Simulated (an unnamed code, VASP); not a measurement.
# Cross-check of H4C11 between VASP and the unnamed code

Wanted: the spread between two codes on one cell, functional and k mesh. Of the first pair: The structure shown is the start of the unnamed-code relaxation below; VASP solves that cell, so the two are compared at the walk's first step.

Calculated with the unnamed code; plane waves, with VASP 6.6.1 beside it; PBE.

## 1. The starting structure

The cell holds 15 atoms: 11 C and 4 H. Cell: a = 2.526 Å, b = 2.526 Å, c = 26.752 Å, α = 90.0°, β = 90.0°, γ = 120.0°. It derives from C. Vacuum lies along c.

## 2. The unnamed code: relaxation, PBE

The unnamed code runs on its PAW soft_1 files.

The two programs are compared at the cell with which this relaxation starts, whose forces are those of its first step.

input.yaml reads:

```yaml
crystal:
  lattice:
    - [2.5255025783, 0.0, 0.0]
    - [-1.2627562914, 2.1871508423, 0.0]
    - [0.0, 0.0, 26.7518470426]
  atoms:
    - { symbol: C, position: [0.0, 0.0, 0.321617] }
    - { symbol: C, position: [0.333333, 0.666667, 0.340888] }
    - { symbol: C, position: [0.333333, 0.666667, 0.398699] }
    - { symbol: C, position: [0.666667, 0.333333, 0.417969] }
    - { symbol: C, position: [0.666667, 0.333333, 0.47578] }
    - { symbol: C, position: [0.0, 0.0, 0.49505] }
    - { symbol: C, position: [0.0, 0.0, 0.552861] }
    - { symbol: C, position: [0.333333, 0.666667, 0.572131] }
    - { symbol: C, position: [0.333333, 0.666667, 0.629942] }
    - { symbol: C, position: [0.666667, 0.333333, 0.649213] }
    - { symbol: H, position: [0.0, 0.0, 0.28048] }
    - { symbol: C, position: [0.666667, 0.333333, 0.705309] }
    - { symbol: H, position: [0.137679, 0.559212, 0.71952] }
    - { symbol: H, position: [0.440786, 0.578466, 0.71952] }
    - { symbol: H, position: [0.421536, 0.862321, 0.71952] }
  periodic: [true, true, false]
kpoints:
  mp_grid: { grid: [10, 10, 1] }
hamiltonian:
  xc: pbe
  pseudopotentials: { kind: paw, paw: { folder: soft_1 } }
scf:
  occupations: { method: gaussian, width: 0.03 }
output:
  forces: true
  eigenvalues: true
relax:
  adjacent_minimum: "off"
  f_tol: 0.003
  max_steps: 120
  constraints: [{ sites: [0, 1, 10] }]
```

The run is started by

```bash
$ dft run input.yaml --threads 8 --pin off --max-ram 20480MiB --backend cpu --events-out ev --progress --plain --runs-dir out
```

Numbers of over 12 decimals in the logs are rounded to 6 here.

What it wrote:

```text
Warning: crystal.periodic: the lattice vector that does not repeat stood 0.000° off the slab's normal, 26.752 Å along it as the deck builds it. The run solves the slab on a vector along the normal, 47.290 Å long, with every atom where it was (on the deck's vector they left 15.01 Å outside them, and the widest stretch free of ions among them is 1.55 Å). A fractional position that the run reports is one of the run's ce [...]
[...]
SCF iter   5: F=—  HF=-2819.435305 eV  |F-HF|=—  |Δ(HF+E_count)|=   4.92e-7  Δρ=5.50e-6  dr2=1.29e-7  ethr=6.77e-9  ⟨swp⟩=2.6  Hψ=924  notcnv=0  defer=116
iter 6 did not close the SCF: its close was put off until two iterations running show no level that it waits for move by more than its bar (scf_convergence_deferred on its scf_iter line)
SCF iter   6: F=-2819.435305 eV  HF=-2819.435305 eV  |F-HF|=7.95e-9  |Δ(HF+E_count)|=   3.07e-8  Δρ=1.78e-6  dr2=2.03e-8  ethr=2.08e-10  ⟨swp⟩=14.4  Hψ=4631  notcnv=0
iter 7 did not close the SCF: its close was put off until two iterations running show no level that it waits for move by more than its bar (scf_convergence_deferred on its scf_iter line)
SCF iter   7: F=-2819.435305 eV  HF=-2819.435305 eV  |F-HF|=2.10e-10  |Δ(HF+E_count)|=   3.83e-9  Δρ=7.50e-7  dr2=1.68e-9  ethr=4.23e-11  ⟨swp⟩=6.9  Hψ=2926  notcnv=0
SCF iter   8: F=-2819.435305 eV  HF=-2819.435305 eV  |F-HF|=3.37e-11  |Δ(HF+E_count)|=  5.46e-10  Δρ=3.15e-7  dr2=1.60e-10  ethr=3.50e-12  ⟨swp⟩=4.0  Hψ=2460  notcnv=0
SCF 8 converged in 8 iterations: F = -2819.435305 eV  dr2 = 1.60e-10
  greatest PAW one-centre occupation: 0.692 electrons in one spin orbital (limit 2), on the C atom at site 11 (counted from 0), in its partial waves of l = 0
relax step   8: F+E_penalty+E_count = -2819.43530479 eV  Δ(F+E_penalty+E_count) = -4.932e-5 eV  max|allowed force component| = 3.350e-2 eV/Å  Δτ_max = 0.0037 Å  (8 SCF iters, dr2 threshold 9.98e-8 eV, accepted)
[...]
relax step   9: F+E_penalty+E_count = -2819.43532227 eV  Δ(F+E_penalty+E_count) = -1.748e-5 eV  max|allowed force component| = 8.734e-4 eV/Å  Δτ_max = 0.0007 Å  (7 SCF iters, dr2 threshold 7.02e-8 eV, accepted)
[...]
relax step  10: F+E_penalty+E_count = -2819.43532227 eV  Δ(F+E_penalty+E_count) = -1.664e-10 eV  max|allowed force component| = 8.777e-4 eV/Å  Δτ_max = 0.0000 Å  (2 SCF iters, accepted)
SCF converged after 2 iterations
Free energy (F): -2819.435322 eV
Harris-Foulkes:  -2819.435322 eV  (|F-HF|=3.14e-11)
Internal energy: -2819.435322 eV  (E = F + TS)
E sigma→0 (E₀):  -2819.435322 eV
Fermi energy:    -1.745982 eV
--- Per-component energies (eV) ---
  E_band       = -559.773727
  E_kinetic    = 1060.156277
  E_local      = -291468.212963  (includes V_loc(G=0)·N_el)
  E_nonlocal   = 256.732950
  E_hartree    = 145190.621918
  E_xc         = -565.252233
  E_vxc        = -700.430827  (∫ρ·V_xc dr)
  E_paw        = -1103.346863  (= ΣΔE_a)
  E_vpaw       = -89.256691  (= ΣTr[D̂ρ^β])
  E_aug_tail   = -0.004025  (compensation charges beyond the density's cutoff)
  E_ewald      = 143809.869616
  E_smearing   = -0.000000  (= −TS)
  E_closure    = 0.000000  (closes the sum)
  Σ components = -2819.435322   (vs F -2819.435322, Δ=0.00e0)
--- Forces (eV/Å), atoms counted from 1 ---
  atom   1  C      0.00000000    -0.00000000     1.05922075
  atom   2  C     -0.00000000     0.00000000    -0.88746407
  atom   3  C      0.00000000    -0.00000000    -0.00009080
  atom   4  C     -0.00000000     0.00000000     0.00019537
  atom   5  C      0.00000000    -0.00000000    -0.00020376
  atom   6  C     -0.00000000     0.00000000     0.00007581
  atom   7  C      0.00000000    -0.00000000    -0.00048061
  atom   8  C     -0.00000000     0.00000000     0.00017346
  atom   9  C      0.00000000    -0.00000000    -0.00060471
  atom  10  C     -0.00000000     0.00000000     0.00087768
  atom  11  H      0.00000000     0.00000000    -0.17172906
  atom  12  C      0.00000000     0.00000000     0.00024802
  atom  13  H     -0.00013976    -0.00011959    -0.00007125
  atom  14  H      0.00017344    -0.00006124    -0.00007125
  atom  15  H     -0.00003369     0.00018083    -0.00007125
  max |Σ_I F_I| component: 4.33e-6 eV/Å
--- Band table (eV; the first three rows and the last of 18) ---
  k-point 0: bands = ["-24.1108", "-23.5865", "-22.7924", "-21.7621", "-20.5084", "-19.1929", "-15.5079", "-13.6465", "-11.2724", "-8.7042", "-6.1655", "-5.5342", "-5.5342", "-5.1681", "-5.1681", "-4.6000", "-4.6000", "-3.9685", "-3.8895", "-3.8895", "-3.1974", "-3.1974", "-2.3283", "-2.3283", "-1.1642 (-1.1645°)", "-0.3958 (-0.3966°?)", "-0.0295", "0.7512", "1.0132", "1.7869", "2.4576", "3.1007", "3.1007", "3.1316", "3.5670", "3.9601", "3.9601", "4.2547", "4.7849"]
  k-point 1: bands = ["-23.8653", "-23.3407", "-22.5455", "-21.5157", "-20.2674", "-18.9644", "-15.2877", "-13.4466", "-11.1086", "-8.6039", "-6.7240", "-6.3342", "-6.1857", "-6.0666", "-5.6567", "-5.6553", "-5.0332", "-4.9543", "-4.3376", "-4.2740", "-3.9871", "-3.5507", "-3.2749", "-2.7176", "-0.8873 (-0.8875°)", "-0.1646 (-0.1649°?)", "0.2753", "1.0478", "1.3061", "2.0626", "2.6856", "2.9567", "3.4962", "3.5936", "3.8405", "4.1498", "4.4747", "4.5554", "4.7940"]
  k-point 2: bands = ["-23.1329", "-22.6077", "-21.8102", "-20.7819", "-19.5498", "-18.2843", "-14.6617", "-12.8933", "-10.7098", "-9.2976", "-8.9514", "-8.3079", "-8.1071", "-7.3030", "-7.1222", "-6.6660", "-6.5114", "-6.1679", "-5.9798", "-5.4907", "-5.1575", "-4.4839", "-4.3881", "-3.5953", "-0.0942 (-0.0943°)", "0.5205 (0.5204°)", "1.1826", "1.9242", "2.1163", "2.3513", "2.8876", "3.2540", "3.6623", "4.0485", "4.4523", "4.6758", "4.8246", "5.2200", "5.4697"]
  k-point 17: bands = ["-17.9135", "-17.4967", "-16.9360", "-16.4216", "-16.1116", "-15.2803", "-14.4457", "-14.3168", "-13.9993", "-13.9093", "-13.4681", "-12.5064", "-11.9772", "-11.8199", "-11.2794", "-11.0827", "-10.4263", "-10.1591", "-9.3311", "-8.4855", "-8.0382", "-7.9583", "-7.7347", "-7.1728", "3.2235", "3.6938", "4.0331", "4.4626", "5.0720", "5.5795", "6.0992", "6.7172 (6.7172°)", "7.4087 (7.4087°)", "7.8050 (7.8039°)", "7.9653 (7.9652°)", "8.2887", "8.8090", "8.9725", "9.1491"]
  ° read free of the cell's end (the report's vacuum.weakly_bound_levels)
  °? not known for the slab's own: over its row's bound_up_to_ev there, or no deeper under its free states than its continued_xc_part_ev in size
--- Relaxed structure (10 steps of the walk, 9 accepted, 0 SCFs on fresh bases) ---
  F+E_penalty+E_count = -2819.43532227 eV   max|allowed force component| = 8.777e-4 eV/Å
  cell:  # Å, volume = 261.2151 Å³
    - [2.525503, 2.8880503840135055e-6, 0.0]
    - [-1.262754, 2.187149, 0.0]
    - [0.0, 0.0, 47.290262]
  atoms:
    - { symbol: C, position: [3.766533170291219e-17, -1.6447526951106396e-18, 0.181937] }
    - { symbol: C, position: [0.333333, 0.666667, 0.192839] }
    - { symbol: C, position: [0.333333, 0.666667, 0.225525] }
    - { symbol: C, position: [0.666667, 0.333333, 0.236416] }
    - { symbol: C, position: [0.666667, 0.333333, 0.269121] }
    - { symbol: C, position: [3.7681723088856175e-17, -1.622361677974044e-18, 0.280019] }
    - { symbol: C, position: [3.768223220324666e-17, -1.621666215791626e-18, 0.312722] }
    - { symbol: C, position: [0.333333, 0.666667, 0.323623] }
    - { symbol: C, position: [0.333333, 0.666667, 0.356307] }
    - { symbol: C, position: [0.666667, 0.333333, 0.367225] }
    - { symbol: H, position: [3.766533170291219e-17, -1.6447526951106396e-18, 0.158666] }
    - { symbol: C, position: [0.666667, 0.333333, 0.399514] }
    - { symbol: H, position: [0.038241, 0.332466, 0.408758] }
    - { symbol: H, position: [0.667534, 0.705775, 0.408758] }
    - { symbol: H, position: [0.294225, 0.961759, 0.408758] }
```

Wall time 57 s (8 threads of Arm Neoverse N1, shared host); peak memory 0.78 GiB.

The column dr2 measures how far the density is from self-consistency, as an energy; F and HF (Harris–Foulkes) agree once it is small.

## 3. VASP: single point, PBE, start cell, pair 1

The same cell, functional, mesh and smearing now go to VASP, with its own data sets.

Lines of VASP's logs that name or quote its potential files are left out.

INCAR reads:

```
SYSTEM = H4C11
PREC = Accurate
ENCUT = 520
EDIFF = 1E-06
NELM = 120
ISMEAR = 0
SIGMA = 0.03
LREAL = .FALSE.
ALGO = Normal
GGA = PE
NBANDS = 39
LORBIT = 11
LWAVE = .FALSE.
LCHARG = .FALSE.
ISIF = 2
LDIPOL = .TRUE.
IDIPOL = 3
DIPOL = 0.5 0.5 0.539
LVHAR = .TRUE.
LASPH = .TRUE.
GGA_COMPAT = .FALSE.
EFERMI = MIDGAP
NELMDL = -8
KPAR = 4
```

POSCAR reads:

```
H4C11
1.0
    2.5255025783      0.0000000000      0.0000000000
   -1.2627562914      2.1871508423      0.0000000000
    0.0000000000      0.0000000000     26.7518470426
C H
11 4
Direct
    0.0000000000      0.0000000000      0.3216170078
    0.3333333333      0.6666666667      0.3408880137
    0.3333333333      0.6666666667      0.3986990126
    0.6666666667      0.3333333333      0.4179690091
    0.6666666667      0.3333333333      0.4757800080
    0.0000000000      0.0000000000      0.4950500045
    0.0000000000      0.0000000000      0.5528610034
    0.3333333333      0.6666666667      0.5721310000
    0.3333333333      0.6666666667      0.6299419989
    0.6666666667      0.3333333333      0.6492130047
    0.6666666667      0.3333333333      0.7053089818
    0.0000000000      0.0000000000      0.2804799978
    0.1376793565      0.5592136595      0.7195200006
    0.4407863405      0.5784656970      0.7195200006
    0.4215343030      0.8623206435      0.7195200006
```

KPOINTS reads:

```
Automatic mesh
0
Gamma
10 10 1
0 0 0
```

Potentials, in the order of the species: C and H (PBE family, release 64).

The run is started by

```bash
$ mpirun -np 4 vasp_std
```

What it wrote:

```text
[banner, memory and clock lines left out]
running    4 mpi-ranks, on    1 nodes
 distrk:  each k-point on    1 cores,    4 groups
 distr:  one band on    1 cores,    1 groups

 POSCAR found type information on POSCAR C H
 POSCAR found :  2 types and      15 ions
 LDA part: xc-table for (Slater+PW92), standard interpolation
 POSCAR, INCAR and KPOINTS ok, starting setup
 FFT: planning ... GRIDC
 FFT: planning ... GRID_SOFT
 FFT: planning ... GRID
 WAVECAR not read
 entering main loop
       N       E                     dE             d eps       ncg     rms          rms(c)
DAV:   1     0.259199197030E+03    0.25920E+03   -0.22880E+04  1428   0.110E+03
DAV:   2    -0.876996576652E+02   -0.34690E+03   -0.32227E+03  1971   0.263E+02
DAV:   3    -0.111225269308E+03   -0.23526E+02   -0.23156E+02  1728   0.653E+01
DAV:   4    -0.111813110377E+03   -0.58784E+00   -0.58577E+00  2056   0.115E+01
DAV:   5    -0.111828523116E+03   -0.15413E-01   -0.15405E-01  1945   0.178E+00
DAV:   6    -0.111829159493E+03   -0.63638E-03   -0.63623E-03  2104   0.333E-01
DAV:   7    -0.111829184599E+03   -0.25106E-04   -0.25103E-04  1945   0.627E-02
DAV:   8    -0.111829185968E+03   -0.13691E-05   -0.13690E-05  1904   0.136E-02    0.151E+01
DAV:   9    -0.107325996419E+03    0.45032E+01   -0.29681E+00  1748   0.927E+00    0.880E+00
DAV:  10    -0.105727233722E+03    0.15988E+01   -0.42027E+00  1784   0.101E+01    0.228E+00
DAV:  11    -0.105692105882E+03    0.35128E-01   -0.36002E-01  1808   0.336E+00    0.689E-01
DAV:  12    -0.105682314753E+03    0.97911E-02   -0.54607E-02  1801   0.111E+00    0.259E-01
DAV:  13    -0.105677657260E+03    0.46575E-02   -0.54212E-03  1952   0.377E-01    0.127E-01
DAV:  14    -0.105675058134E+03    0.25991E-02   -0.10444E-03  1800   0.172E-01    0.680E-02
[...]
DAV:  18    -0.105674834394E+03   -0.13352E-03   -0.28245E-05  1726   0.501E-02    0.784E-03
DAV:  19    -0.105674938852E+03   -0.10446E-03   -0.27902E-05  1670   0.489E-02    0.469E-03
DAV:  20    -0.105675050563E+03   -0.11171E-03   -0.20037E-05  1703   0.213E-02    0.388E-03
DAV:  21    -0.105675129537E+03   -0.78974E-04   -0.58245E-06  1424   0.721E-03    0.288E-03
DAV:  22    -0.105675183076E+03   -0.53538E-04   -0.29539E-06  1256   0.558E-03    0.164E-03
DAV:  23    -0.105675219605E+03   -0.36529E-04   -0.21411E-06  1270   0.962E-03    0.714E-04
DAV:  24    -0.105675228342E+03   -0.87369E-05   -0.65319E-07  1189   0.775E-03    0.455E-04
DAV:  25    -0.105675229032E+03   -0.69086E-06   -0.27483E-07  1197   0.342E-03
   1 F= -.10567523E+03 E0= -.10567523E+03  d E =-.214540E-80
```

From OUTCAR (step 3):

```text
ion  position               nearest neighbor table
   1  0.000  0.000  0.322-  12 1.10   2 1.55   2 1.55   2 1.55
   2  0.333  0.667  0.341-   3 1.55   1 1.55   1 1.55   1 1.55
   3  0.333  0.667  0.399-   4 1.55   4 1.55   4 1.55   2 1.55
   4  0.667  0.333  0.418-   3 1.55   3 1.55   3 1.55   5 1.55
   5  0.667  0.333  0.476-   6 1.55   6 1.55   6 1.55   4 1.55
   6  0.000  0.000  0.495-   5 1.55   5 1.55   5 1.55   7 1.55
   7  0.000  0.000  0.553-   8 1.55   8 1.55   8 1.55   6 1.55
   8  0.333  0.667  0.572-   7 1.55   7 1.55   7 1.55   9 1.55
   9  0.333  0.667  0.630-   8 1.55  10 1.55  10 1.55  10 1.55
  10  0.667  0.333  0.649-  11 1.50   9 1.55   9 1.55   9 1.55
  11  0.667  0.333  0.705-  13 1.10  15 1.10  14 1.10  10 1.50
  12  0.000  0.000  0.280-   1 1.10
  13  0.138  0.559  0.720-  15 0.74  14 0.74  11 1.10
  14  0.441  0.578  0.720-  13 0.74  15 0.74  11 1.10
  15  0.422  0.862  0.720-  13 0.74  14 0.74  11 1.10

  LATTYP: Found a hexagonal cell.
 ALAT       =     2.5255025783
 C/A-ratio  =    10.5926825308

 Subroutine GETGRP returns: Found  3 space group operations
 (whereof  3 operations were pure point group operations)

The static configuration has the point symmetry C_3 .

 Found     18 irreducible k-points:

   k-points           NKPTS =     18   k-points in BZ     NKDIM =     18   number of bands    NBANDS=     39

   dimension x,y,z NGX =    20 NGY =   20 NGZ =  200
   dimension x,y,z NGXF=    40 NGYF=   40 NGZF=  400

   ENCUT  =  520.0 eV  38.22 Ry    6.18 a.u.   4.70  4.70 49.74*2*pi/ulx,y,z

   NELECT =      48.0000    total number of electrons

 k-points in reciprocal lattice and weights: Automatic mesh
   0.00000000  0.00000000  0.00000000       0.010
   0.10000000  0.00000000  0.00000000       0.060
   0.20000000  0.00000000  0.00000000       0.060
   0.30000000 -0.00000000  0.00000000       0.060
   0.40000000  0.00000000  0.00000000       0.060
   0.50000000  0.00000000  0.00000000       0.030
   0.10000000  0.10000000  0.00000000       0.060
   0.20000000  0.10000000  0.00000000       0.060
  -0.20000000  0.30000000  0.00000000       0.060
[...]
0.40000000  0.20000000  0.00000000       0.060
   0.30000000  0.30000000  0.00000000       0.060

 dipolmoment           0.000000      0.000000     -0.008134 electrons x Angstroem

 average (electrostatic) potential at core
       1 -52.2304       2 -52.3747       3 -52.4537       4 -52.4516       5 -52.4632
       6 -52.4630       7 -52.4570       8 -52.4704       9 -52.4462      10 -52.5815
      11 -50.8011      12 -35.5305      13 -40.4461      14 -40.4460      15 -40.4460

 E-fermi :   4.1629

 k-point     1 :       0.0000    0.0000    0.0000
  band No.  band energies     occupation
    ...
     20       1.6343      2.00000
     21       2.3400      2.00000
     22       2.3400      2.00000
     23       3.7624      2.00000
     24       3.7625      2.00000
     25       4.5633      0.00000
     26       5.1119      0.00000
     27       5.9212      0.00000
     28       6.8625      0.00000
     29       7.8719      0.00000
    ...

 k-point     2 :       0.1000    0.0000    0.0000
  band No.  band energies     occupation
    ...
     20       1.2569      2.00000
     21       1.5440      2.00000
     22       1.9935      2.00000
     23       2.4578      2.00000
     24       3.4552      2.00000
     25       4.9911      0.00000
     26       5.3459      0.00000
     27       6.2445      0.00000
     28       7.1703      0.00000
     29       8.1709      0.00000
    ...

 k-point     3 :       0.2000    0.0000    0.0000
  band No.  band energies     occupation
    ...
     20       0.1513      2.00000
     21       0.3847      2.00000
     22       1.1023      2.00000
     23       1.1677      2.00000
     24       2.7298      2.00000
     25       5.8510      0.00000
     26       6.0342      0.00000
     27       7.1319      0.00000
     28       7.4986      0.00000
     29       7.9125      0.00000
    ...

  Total       20.2770881     20.2771150      1.2512344     -0.0000458      0.0000000      0.0000000
  in kB      219.8547457    219.8550376     13.5665352     -0.0004968      0.0000000      0.0000000
  external PRESSURE =     151.0921062 kB  Pullay stress =       0.0000000 kB

  energy-cutoff  :      520.00
  volume of cell :      147.77
      direct lattice vectors                 reciprocal lattice vectors
     2.525502578  0.000000000  0.000000000     0.395960792  0.228608823  0.000000000
    -1.262756291  2.187150842  0.000000000     0.000000000  0.457215836  0.000000000
     0.000000000  0.000000000 26.751847043     0.000000000  0.000000000  0.037380597

 POSITION                                       TOTAL-FORCE (eV/Angst)
 -----------------------------------------------------------------------------------
      0.00000      0.00000      8.60385        -0.000000      0.000000      1.061512
     -0.00000      1.45810      9.11938        -0.000000     -0.000000     -0.871739
     -0.00000      1.45810     10.66594        -0.000000     -0.000000     -0.000099
      1.26275      0.72905     11.18144        -0.000000     -0.000000     -0.020455
      1.26275      0.72905     12.72799        -0.000000      0.000000      0.003531
      0.00000      0.00000     13.24350        -0.000000      0.000000     -0.002988
      0.00000      0.00000     14.79005        -0.000000      0.000000      0.000706
     -0.00000      1.45810     15.30556        -0.000000      0.000000      0.040816
     -0.00000      1.45810     16.85211        -0.000000      0.000000     -0.364517
      1.26275      0.72905     17.36765        -0.000000      0.000000     -0.500676
      1.26275      0.72905     18.86832        -0.000000      0.000000      0.667944
      0.00000      0.00000      7.50336        -0.000000     -0.000000     -0.197437
     -0.35844      1.22308     19.24849       -11.467853     -7.505213      0.061134
      0.38275      1.26519     19.24849        12.233650     -6.178867      0.061134
     -0.02431      1.88603     19.24849        -0.765797     13.684080      0.061134
 -----------------------------------------------------------------------------------
    total drift:                                0.000049      0.000010     -0.000294

  FREE ENERGIE OF THE ION-ELECTRON SYSTEM (eV)
  ---------------------------------------------------
  free  energy   TOTEN  =      -105.6752290324 eV

  energy  without entropy=     -105.6752290324  energy(sigma->0) =     -105.67522903

 vacuum level on the upper side and lower side of the slab         5.640         5.906

 total charge
# of ion       s       p       d       tot
------------------------------------------
    1        0.837   1.751   0.000   2.587
    2        0.826   1.736   0.000   2.562
    3        0.829   1.742   0.000   2.571
    4        0.829   1.743   0.000   2.572
    5        0.829   1.743   0.000   2.572
    6        0.829   1.743   0.000   2.572
    7        0.829   1.744   0.000   2.572
    8        0.828   1.742   0.000   2.571
    9        0.824   1.751   0.000   2.575
   10        0.830   1.748   0.000   2.579
   11        0.901   1.901   0.000   2.801
   12        0.651   0.043   0.000   0.695
   13        0.801   0.171   0.000   0.972
   14        0.801   0.171   0.000   0.972
   15        0.801   0.171   0.000   0.972
--------------------------------------------------
tot         12.243  19.902   0.000  32.145

[... 3 further parts left out ...]
```

The run ends at a pressure of 15.11 GPa, with forces up to 14 eV/Å.

[end of part 1 of 2]

[Lines on the potential files, build, host, timing and source positions are cut from VASP's logs without a mark.]

[Logs are printed without paths, hosts, clocks, repeated set-up lines and the standing remarks that a program may print on its own settings, such as how far it seeks lower states.]

[Hosts, paths, dates, database ids (printed as entryN), source tags and the programs' standing remarks are cut or masked in the printed files.]

[VASP runs that did not converge can be left out without a line of their own.]
